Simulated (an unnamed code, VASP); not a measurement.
# SnPtSeS3 (1T-PtSSe under 1T-SnS2, AA) in two plane-wave programs, part 2 of 2

Wanted: the spread between two codes on one cell, functional and k mesh. The cell is taken from a series of runs on this material, whose earlier steps may have relaxed, scaled, displaced or heated it; both programs get it as it stands.

VASP 6.6.1 and the unnamed code.

So far: The starting structure; the unnamed code: single point, LDA; VASP: single point, LDA.

### Step 3. VASP: single point, LDA (continued)

Level of this step: LDA; plane waves and PAW (Se, Pt, S, Sn_d) (VASP).

Numbers of over 12 decimals in the logs are rounded to 6 here.

OUTCAR, selected parts (step 3):

```text
ion  position               nearest neighbor table
   1  0.667  0.333  0.348-   2 2.47   2 2.47   2 2.47
   2  0.000  0.000  0.399-   3 2.39   3 2.39   3 2.39   1 2.47   1 2.47   1 2.47
   3  0.333  0.667  0.444-   2 2.39   2 2.39   2 2.39
   4  0.667  0.333  0.538-   6 2.56   6 2.56   6 2.56
   5  0.333  0.667  0.652-   6 2.55   6 2.55   6 2.55
   6  0.000  0.000  0.595-   5 2.55   5 2.55   5 2.55   4 2.56   4 2.56   4 2.56

  LATTYP: Found a hexagonal cell.
 ALAT       =     3.6230335845
 C/A-ratio  =     7.1326429519

 Subroutine GETGRP returns: Found  6 space group operations
 (whereof  6 operations were pure point group operations)

The static configuration has the point symmetry C_3v.

 Found     37 irreducible k-points:

   k-points           NKPTS =     37   k-points in BZ     NKDIM =     37   number of bands    NBANDS=     30

   dimension x,y,z NGX =    24 NGY =   24 NGZ =  180
   dimension x,y,z NGXF=    48 NGYF=   48 NGZF=  360

   ENCUT  =  400.0 eV  29.40 Ry    5.42 a.u.   5.91  5.91 42.14*2*pi/ulx,y,z

   NELECT =      48.0000    total number of electrons

 k-points in reciprocal lattice and weights: Automatic mesh
   0.00000000  0.00000000  0.00000000       0.003
   0.05555556 -0.00000000  0.00000000       0.019
   0.11111111 -0.00000000  0.00000000       0.019
   0.16666667  0.00000000  0.00000000       0.019
   0.22222222  0.00000000  0.00000000       0.019
   0.27777778 -0.00000000  0.00000000       0.019
   0.33333333  0.00000000  0.00000000       0.019
   0.38888889 -0.00000000  0.00000000       0.019
   0.44444444  0.00000000  0.00000000       0.019
[...]
0.33333333  0.27777778  0.00000000       0.037
   0.33333333  0.33333333  0.00000000       0.006

 dipolmoment           0.000000      0.000000      0.029685 electrons x Angstroem

 average (electrostatic) potential at core
       1 -65.4136       2 -75.5304       3 -93.0201       4 -92.5974       5 -92.5412
       6-107.7770

 E-fermi :  -0.4397

 k-point     1 :       0.0000    0.0000    0.0000
  band No.  band energies     occupation
    ...
     20      -1.9195      2.00000
     21      -1.9195      2.00000
     22      -1.4579      2.00000
     23      -1.4579      2.00000
     24      -1.2921      2.00000
     25       0.9753      0.00000
     26       1.8777      0.00000
     27       1.8777      0.00000
     28       1.9333      0.00000
     29       3.6125      0.00000
    ...

 k-point     2 :       0.0556   -0.0000    0.0000
  band No.  band energies     occupation
    ...
     20      -2.0797      2.00000
     21      -1.8834      2.00000
     22      -1.5913      2.00000
     23      -1.4429      2.00000
     24      -1.0693      2.00000
     25       1.0690      0.00000
     26       1.6555      0.00000
     27       1.8188      0.00000
     28       2.1456      0.00000
     29       3.5354      0.00000
    ...

 k-point     3 :       0.1111   -0.0000    0.0000
  band No.  band energies     occupation
    ...
     20      -2.4743      2.00000
     21      -1.8511      2.00000
     22      -1.6767      2.00000
     23      -1.4210      2.00000
     24      -0.8196      2.00000
     25       0.9256      0.00000
     26       1.4451      0.00000
     27       1.6756      0.00000
     28       2.5822      0.00000
     29       3.5595      0.00000
    ...

  Total       -0.0361332     -0.0361332     -0.0104551     -0.0000000      0.0000000      0.0000000
  in kB       -0.1970693     -0.1970693     -0.0570216     -0.0000000      0.0000000      0.0000000
  external PRESSURE =      -0.1503868 kB  Pullay stress =       0.0000000 kB

  energy-cutoff  :      400.00
  volume of cell :      293.76
      direct lattice vectors                 reciprocal lattice vectors
     3.623033584  0.000000000  0.000000000     0.276011794  0.159355484  0.000000000
    -1.811516792  3.137639123  0.000000000     0.000000000  0.318710967  0.000000000
     0.000000000  0.000000000 25.841804961     0.000000000  0.000000000  0.038696987

 POSITION                                       TOTAL-FORCE (eV/Angst)
 -----------------------------------------------------------------------------------
      1.81152      1.04588      9.00000        -0.000000      0.000000     -0.032483
      0.00000      0.00000     10.31047        -0.000000     -0.000000      0.032544
      0.00000      2.09176     11.47306         0.000000     -0.000000     -0.006791
      1.81152      1.04588     13.90169        -0.000000     -0.000000      0.014219
      0.00000      2.09176     16.84180         0.000000     -0.000000     -0.005435
      0.00000      0.00000     15.37514        -0.000000     -0.000000     -0.002054
 -----------------------------------------------------------------------------------
    total drift:                               -0.000000     -0.000000     -0.000967

  FREE ENERGIE OF THE ION-ELECTRON SYSTEM (eV)
  ---------------------------------------------------
  free  energy   TOTEN  =       -32.4512192312 eV

  energy  without entropy=      -32.4512186593  energy(sigma->0) =      -32.45121895

 vacuum level on the upper side and lower side of the slab         5.117         4.645

 total charge
# of ion       s       p       d       tot
------------------------------------------
    1        1.482   2.278   0.066   3.826
    2        0.702   0.770   8.032   9.503
    3        1.362   2.250   0.000   3.612
    4        1.371   2.317   0.000   3.688
    5        1.364   2.329   0.000   3.694
    6        1.044   1.092  10.153  12.289
--------------------------------------------------
tot          7.324  11.037  18.250  36.612

[... 3 further parts left out ...]
```

### Step 4. Differences

Known differences besides the potentials themselves: the data sets hold 66 valence electrons in the unnamed code (on its default PAW (the set named soft_2) files) and 48 in VASP; the cutoff is 420 eV in the unnamed code and 400 eV in VASP; VASP's log shows a relativistic correction to its local exchange, the unnamed code's none. Total energies have different zeros and are not compared.

Both answers:

```tsv
quantity	unnamed code	VASP	difference
gap on the k mesh (eV)	0.546	0.564	-0.019
```

A gap on the mesh is an upper bound, since the band edges may lie between its points; neither run holds spin-orbit coupling, which can move the band edges of a compound of Pt. Where the cell holds vacuum, a pressure given here is an average over it and none of the material.

### Step 5. Summary of results

| Item | Value |
| --- | --- |
| difference in gap on the k mesh (single point, LDA) | -0.019 eV |

**Reading.** The difference in gap on the k mesh is -0.019 eV (single point, LDA), within the 0.08 eV picked in this series as the mark of a large difference. The data sets hold unlike numbers of valence electrons (66 in the unnamed code and 48 in VASP), so part of the differences may come from the potentials. Such differences can come from data sets, numerical settings and the points named under the comparisons, not from the functional's error against experiment.

Wall times of the underlying runs (LDA, SnPtSeS3, 6 atoms, k-mesh 18×18×1), on shared hosts:

| program | run | cutoff | hardware | wall time |
| --- | --- | --- | --- | --- |
| VASP | SCF | 400 eV | 2 MPI ranks of Intel Xeon Platinum 8375C at 2.90GHz (Ice Lake) | not given |
| unnamed code | SCF, bands and DOS | 420 eV | 4 threads of Arm Neoverse V2 | 28 s |

[Lines on the potential files, build, host, timing and source positions are cut from VASP's logs without a mark.]

[Logs are printed without paths, hosts, clocks, repeated set-up lines and the standing remarks that a program may print on its own settings, such as how far it seeks lower states.]

[Hosts, paths, dates, database ids (printed as entryN), source tags and the programs' standing remarks are cut or masked in the printed files.]

[VASP runs that did not converge can be left out without a line of their own.]
